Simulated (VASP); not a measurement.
Cost and result of VASP (PAW) for the lattice constant a of CuI (zinc blende). Static lattice. The cost counts the five points of the equation of state, all on the same mesh and cut-off. With PBE it took about 50 core-seconds. Costs are core time on shared hosts, one run each; read them as rough ratios.

Unless said otherwise, spin-orbit coupling is left out, though it shifts the bands of the heavy elements here.

```
level   k-mesh  cut-off (eV)  lattice constant a (Å)         cost over PBE
------  ------  ------------  ----------------------  --------------------
LDA      8×8×8           520                       …  within a factor of 2
PBE      8×8×8           520                   6.082             reference
PBEsol   8×8×8           520                   5.945  within a factor of 2
r2SCAN   8×8×8           520                   6.024         about 3 times
SCAN     8×8×8           520                       …                     …
```

What belongs in the gaps?

- LDA, lattice constant a (Å): 5.867
- SCAN, lattice constant a (Å): 6.005
- SCAN, cost over PBE: about 4 times

Left out are levels that failed, ran on another kind of processor or have no fit band path; at most nine are shown.

The compound is CuI in the zinc blende structure.
